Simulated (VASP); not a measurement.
# LiY (Imma) in VASP: relaxation of volume and atoms at fixed shape with PBEsol

Aim: the relaxation of volume and atoms at fixed shape of LiY with PBEsol.

Everything below comes from runs of VASP 6.6.1. Logs are shortened: lines on timing, memory, paths and dates and some standing lists are left out, and cuts for length are marked.

**1. The cell of the first run**

Symmetry: Imma, No. 74, orthorhombic system. The conventional cell has a = 6.725 Å, b = 9.510 Å, c = 6.725 Å, α = 90.00°, β = 90.00°, γ = 90.00°. Within 4.4 Å of Y (site symmetry 2/m) lie 4 Y at 3.36 Å and 8 Li at 3.36 Å. Y (site symmetry 2/m) has 6 Y at 3.36 Å and 6 Li at 3.36 Å within 4.4 Å. Within 4.4 Å of Li (site symmetry 2/m) lie 6 Y at 3.36 Å and 6 Li at 3.36 Å. Within 4.4 Å of Li (site symmetry 2/m) lie 8 Y at 3.36 Å and 4 Li at 3.36 Å.

**2. Relaxation of volume and atoms at fixed shape, PBEsol**

Input file INCAR:

```
SYSTEM = LiY
ALGO = Normal
EDIFF = 1E-7
EDIFFG = -0.01
ENCUT = 750
GGA = PS
GGA_COMPAT = .False.
IBRION = 2
ISIF = 8
ISMEAR = 0
LASPH = .True.
LCHARG = .False.
LREAL = .False.
LWAVE = .False.
NELM = 120
NELMIN = 4
NSW = 80
PREC = Accurate
SIGMA = 0.05
```

Input file KPOINTS:

```
k-points
0
Gamma
  5 5 5
  0 0 0
```

Input file POSCAR:

```
LiY
1.0
    0.0000000000      4.7550000000      4.7550000000
    4.7550000000      0.0000000000      4.7550000000
    4.7550000000      4.7550000000      0.0000000000
Y Li
4 4
Direct
    0.0000000000      0.0000000000      0.0000000000
    0.5000000000      0.0000000000      0.0000000000
    0.5000000000      0.5000000000      0.0000000000
    0.5000000000      0.5000000000      0.5000000000
    0.0000000000      0.0000000000      0.5000000000
    0.0000000000      0.5000000000      0.0000000000
    0.0000000000      0.5000000000      0.5000000000
    0.5000000000      0.0000000000      0.5000000000
```

Potentials or basis: VASP PAW PBE potentials, release 64 (Y_sv, Li_sv).

The run is started by

```bash
> cat potpaw_PBE.64/Y_sv/POTCAR potpaw_PBE.64/Li_sv/POTCAR > POTCAR
> mpirun -np 1 vasp_std > vasp.out
```

OUTCAR:

```text
SYSTEM = LiY
   EDIFF = 1E-7
   EDIFFG = -0.01
   ENCUT = 750
   GGA = PS
   IBRION = 2
   ISIF = 8
   ISMEAR = 0
   LASPH = .True.
   LREAL = .False.
   NELM = 120
   NELMIN = 4
   NSW = 80
   PREC = Accurate

 ion  position               nearest neighbor table
   1  0.000  0.000  0.000-   2 3.36   5 3.36   6 3.36   5 3.36   7 3.36   8 3.36   3 3.36   6 3.36
                             7 3.36   2 3.36   3 3.36   8 3.36
   2  0.500  0.000  0.000-   1 3.36   3 3.36   8 3.36   4 3.36   5 3.36   8 3.36   3 3.36   4 3.36
                             6 3.36   1 3.36   5 3.36   6 3.36
   3  0.500  0.500  0.000-   2 3.36   4 3.36   6 3.36   4 3.36   7 3.36   8 3.36   1 3.36   2 3.36
                             8 3.36   1 3.36   6 3.36   7 3.36
   4  0.500  0.500  0.500-   3 3.36   7 3.36   8 3.36   2 3.36   3 3.36   6 3.36   2 3.36   5 3.36
                             8 3.36   5 3.36   6 3.36   7 3.36
   5  0.000  0.000  0.500-   1 3.36   1 3.36   2 3.36   4 3.36   2 3.36   4 3.36
   6  0.000  0.500  0.000-   1 3.36   3 3.36   4 3.36   1 3.36   2 3.36   2 3.36   3 3.36   4 3.36

   7  0.000  0.500  0.500-   4 3.36   1 3.36   3 3.36   1 3.36   3 3.36   4 3.36
   8  0.500  0.000  0.500-   2 3.36   4 3.36   1 3.36   2 3.36   3 3.36   3 3.36   4 3.36   1 3.36

  LATTYP: Found a face centered cubic cell.
 ALAT       =     9.5100000000

  Lattice vectors:

 A1 = (   0.0000000000,   4.7550000000,   4.7550000000)
 A2 = (   4.7550000000,   0.0000000000,   4.7550000000)
 A3 = (   4.7550000000,   4.7550000000,   0.0000000000)

Analysis of symmetry for initial positions (statically):
=====================================================================
 Subroutine PRICEL returns:
 Original cell was already a primitive cell.

 Routine SETGRP: Setting up the symmetry group for a
 face centered cubic supercell.

 Subroutine GETGRP returns: Found  8 space group operations
 (whereof  4 operations were pure point group operations)
 out of a pool of 48 trial point group operations.

The static configuration has the point symmetry C_2h.
 The point group associated with its full space group is D_2h.

Analysis of symmetry for dynamics (positions and initial velocities):
=====================================================================
 Subroutine PRICEL returns:
 Original cell was already a primitive cell.

 Routine SETGRP: Setting up the symmetry group for a
 face centered cubic supercell.

 Subroutine GETGRP returns: Found  8 space group operations
 (whereof  4 operations were pure point group operations)
 out of a pool of 48 trial point group operations.

The dynamic configuration has the point symmetry C_2h.
 The point group associated with its full space group is D_2h.

 Subroutine INISYM returns: Found  8 space group operations
 (whereof  4 operations are pure point group operations),
 and found     1 'primitive' translations

----------------------------------------------------------------------------------------

                                     Primitive cell

  volume of cell :     215.0213

  direct lattice vectors                    reciprocal lattice vectors
     0.000000000  4.755000000  4.755000000    -0.105152471  0.105152471  0.105152471
     4.755000000  0.000000000  4.755000000     0.105152471 -0.105152471  0.105152471
     4.755000000  4.755000000  0.000000000     0.105152471  0.105152471 -0.105152471

  length of vectors
     6.724585489  6.724585489  6.724585489     0.182129422  0.182129422  0.182129422

  position of ions in fractional coordinates (direct lattice)
     0.000000000  0.000000000  0.000000000
     0.500000000  0.000000000  0.000000000
     0.500000000  0.500000000  0.000000000
     0.500000000  0.500000000  0.500000000
     0.000000000  0.000000000  0.500000000
     0.000000000  0.500000000  0.000000000
     0.000000000  0.500000000  0.500000000
     0.500000000  0.000000000  0.500000000

  ion indices of the primitive-cell ions
   primitive index   ion index
                 1           1
                 2           2
                 3           3
                 4           4
                 5           5
                 6           6
                 7           7
                 8           8

----------------------------------------------------------------------------------------

 KPOINTS: k-points

Automatic generation of k-mesh.
 Grid dimensions read from file:
 generate k-points for:    5    5    5

 Generating k-lattice:

  Cartesian coordinates                     Fractional coordinates (reciprocal lattice)
    -0.021030494  0.021030494  0.021030494     0.200000000  0.000000000  0.000000000
     0.021030494 -0.021030494  0.021030494     0.000000000  0.200000000  0.000000000
     0.021030494  0.021030494 -0.021030494     0.000000000  0.000000000  0.200000000

  Length of vectors
     0.036425884  0.036425884  0.036425884

  Shift w.r.t. Gamma in fractional coordinates (k-lattice)
     0.000000000  0.000000000  0.000000000

 Subroutine IBZKPT returns following result:
 ===========================================

 Found     27 irreducible k-points:

 Following reciprocal coordinates:
            Coordinates               Weight
  0.000000  0.000000  0.000000      1.000000
  0.200000  0.000000  0.000000      4.000000
  0.000000  0.200000  0.000000      4.000000
  0.400000  0.000000  0.000000      4.000000
  0.000000  0.400000  0.000000      4.000000
  0.200000  0.200000  0.000000      4.000000
[... 16 lines left out ...]
 -0.400000  0.200000 -0.400000      2.000000
 -0.400000  0.400000  0.200000      8.000000
 [... further k-points ...]
   k-points           NKPTS =     27   k-points in BZ     NKDIM =     27   number of bands    NBANDS=     33
   number of dos      NEDOS =    301   number of ions     NIONS =      8
   total plane-waves  NPLWV = 216000
   dimension x,y,z NGX =    60 NGY =   60 NGZ =   60
   dimension x,y,z NGXF=   120 NGYF=  120 NGZF=  120
   ions per type =               4   4
   NGX,Y,Z   is equivalent  to a cutoff of  14.83, 14.83, 14.83 a.u.
   NGXF,Y,Z  is equivalent  to a cutoff of  29.67, 29.67, 29.67 a.u.
 SYSTEM =  LiY
   PREC   = accura    normal or accurate (medium, high low for compatibility)
   ISTART =      0    job   : 0-new  1-cont  2-samecut
   ICHARG =      2    charge: 1-file 2-atom 10-const
   ISPIN  =      1    spin polarized calculation?
   LNONCOLLINEAR =      F non collinear calculations
   LSORBIT =      F    spin-orbit coupling
   LASPH  =      T    aspherical Exc in radial PAW
   ENCUT  =  750.0 eV  55.12 Ry    7.42 a.u.  15.02 15.02 15.02*2*pi/ulx,y,z
   NELM   =    120;   NELMIN=  4; NELMDL= -5     # of ELM steps
   EDIFF  = 0.1E-06   stopping-criterion for ELM
   LREAL  =      F    real-space projection
   EDIFFG = -.1E-01   stopping-criterion for IOM
   NSW    =     80    number of steps for IOM
   IBRION =      2    ionic relax: 0-MD 1-quasi-New 2-CG
   NFREE  =      1    steps in history (QN), initial steepest desc. (CG)
   ISIF   =      8    stress and relaxation
   ISYM   =      2    0-nonsym 1-usesym 2-fastsym
   POTIM  = 0.5000    time-step for ionic-motion
   TEBEG  =    0.0;   TEEND  =   0.0 temperature during run
   PSTRESS=    0.0 pullay stress
   NELECT =      56.0000    total number of electrons
   NUPDOWN=      -1.0000    fix difference up-down
   EMIN   =  10.00;   EMAX   =-10.00  energy-range for DOS
   EFERMI =   0.00;   METHOD = LEGACY
   ISMEAR =     0;   SIGMA  =   0.05  broadening in eV -4-tet -1-fermi 0-gaus
   EFERMI_NEDOS =   21; number of points for ismear=-14 and -15
   IALGO  =     38    algorithm
   IMIX   =      4    mixing-type and parameters
     AMIX     =   0.40;   BMIX     =  1.00
     AMIX_MAG =   1.60;   BMIX_MAG =  1.00
  volume/ion in A,a.u.               =      26.88       181.38
  Fermi-wavevector in a.u.,A,eV,Ry     =   1.045467  1.975646 14.871184  1.093001
  Thomas-Fermi vector in A             =   2.180264
   LORBIT       =      0    0 simple, 1 ext, 2 COOP (PROOUT), +10 PAW based schemes
   GGA     = PS    functional components
   LHFCALC =     F    Hartree Fock is set to
   AEXX    =    0.0000 exact exchange contribution
   IVDW    =     0    specifies the selected vdW correction
   LEPSILON=     F    determine dielectric tensor
   LRPA    =     F    only Hartree local field effects (RPA)
 conjugate gradient relaxation of ions
 non-spin polarized calculation
 Gauss-broadening in eV      SIGMA  =   0.05
  energy-cutoff  :      750.00
  volume of cell :      215.02
 maximum number of plane-waves:     10057
   NGX = 29   NGY = 29   NGZ = 29

--------------------------------------- Ionic step        1  -------------------------------------------

 number of electron      55.9999999 magnetization

 Free energy of the ion-electron system (eV)
  ---------------------------------------------------
  ext. energy  EPLUGINS =         0.00000000
  ---------------------------------------------------
  free energy    TOTEN  =       -33.33912391 eV

  energy without entropy =      -33.32538474  energy(sigma->0) =      -33.33225433

------------------------ aborting loop because EDIFF is reached ----------------------------------------

  FORCE on cell =-STRESS in cart. coord.  units (eV):
  Direction    XX          YY          ZZ          XY          YZ          ZX
  --------------------------------------------------------------------------------------
  -------------------------------------------------------------------------------------
  Total       -1.2187978     -0.7889460     -1.2187978      0.0000000     -0.0000000      0.7721248
  in kB       -9.0815646     -5.8786324     -9.0815646      0.0000000     -0.0000000      5.7532937
  external PRESSURE =      -8.0139205 kB  Pullay stress =       0.0000000 kB
[... 111 lines left out ...]
  energy  without entropy=      -33.3433875998  energy(sigma->0) =      -33.34963620

--------------------------------------- Ionic step        4  -------------------------------------------

 number of electron      55.9999994 magnetization

 Free energy of the ion-electron system (eV)
  ---------------------------------------------------
  ext. energy  EPLUGINS =         0.00000000
  ---------------------------------------------------
  free energy    TOTEN  =       -33.35594910 eV

  energy without entropy =      -33.34336024  energy(sigma->0) =      -33.34965467

 E-fermi :   2.0530     XC(G=0):  -8.6300

 val. band max:        2.0482047421   @ k =   0.2000  -0.4000   0.4000
 cond. band min:       2.0552763530   @ k =   0.0000   0.4000   0.0000
 fundamental gap:      0.0070716109
 Fermi energy:         2.0530421203

 k-point     1 :       0.0000    0.0000    0.0000
  band No.  band energies     occupation
      1     -43.4207      2.00000
      2     -43.4182      2.00000
      3     -43.0329      2.00000
      4     -43.0327      2.00000
      5     -40.8655      2.00000
      6     -40.8568      2.00000
[... 853 lines left out ...]
     32       2.6210      0.00000
     33       3.1215      0.00000

 [... further k-points ...]

------------------------ aborting loop because EDIFF is reached ----------------------------------------

  FORCE on cell =-STRESS in cart. coord.  units (eV):
  Direction    XX          YY          ZZ          XY          YZ          ZX
  --------------------------------------------------------------------------------------
  -------------------------------------------------------------------------------------
  Total       -0.1358942      0.3298550     -0.1358942      0.0000000     -0.0000000      0.8880683
  in kB       -1.0441461      2.5344475     -1.0441461      0.0000000     -0.0000000      6.8234906
  external PRESSURE =       0.1487185 kB  Pullay stress =       0.0000000 kB
[... 23 lines left out ...]
  FREE ENERGIE OF THE ION-ELECTRON SYSTEM (eV)
  ---------------------------------------------------
  free  energy   TOTEN  =       -33.3559491015 eV

  energy  without entropy=      -33.3433602415  energy(sigma->0) =      -33.34965467

 reached required accuracy - stopping structural energy minimisation
```

It took 15 min on 1 thread of Intel Xeon 6975P-C (Granite Rapids), shared host; peak memory 0.69 GiB.

Results:

```
Free energy                           : -33.3559 eV
Relaxed volume                        : 26.07 Å³/atom
Relaxed cell                          : a = 6.656 Å, b = 6.656 Å, c = 6.656 Å, α = 60.00°, β = 60.00°, γ = 60.00°
Space group after relaxing (to 0.1 Å) : Imma (No. 74)
Energy gained by relaxing             : 2.1 meV/atom
Ionic steps                           : 4
Pressure after relaxing               : 0.0 GPa
Band gap on the k mesh                : zero (bands 28 and 29 overlap by 0.27 eV)
```

Stress tensor (GPa, compression positive):
```
-0.10  0.00  0.68
 0.00  0.25  0.00
 0.68  0.00 -0.10
```

The path:
| step | energy change (eV) | largest force (eV/Å) | pressure (GPa) | volume (Å³) |
| --- | --- | --- | --- | --- |
| 1 | 0.0000 | 0.0000 | -0.80 | 215.02 |
| 2 | -0.0144 | 0.0000 | -0.32 | 210.86 |
| 3 | -0.0168 | 0.0000 | 0.07 | 207.99 |
| 4 | -0.0168 | 0.0000 | 0.01 | 208.52 |

Final structure:
```
Y Li
1.0
     0.00000    4.70659    4.70659
     4.70659    0.00000    4.70659
     4.70659    4.70659    0.00000
Y Li
4 4
Direct
  0.00000 0.00000 0.00000
  0.50000 0.00000 0.00000
  0.50000 0.50000 0.00000
  0.50000 0.50000 0.50000
  0.00000 0.00000 0.50000
  0.00000 0.50000 0.00000
  0.00000 0.50000 0.50000
  0.50000 0.00000 0.50000
```

Caveat: the PAW data sets were made with another functional, which shifts forces and pressure a little.
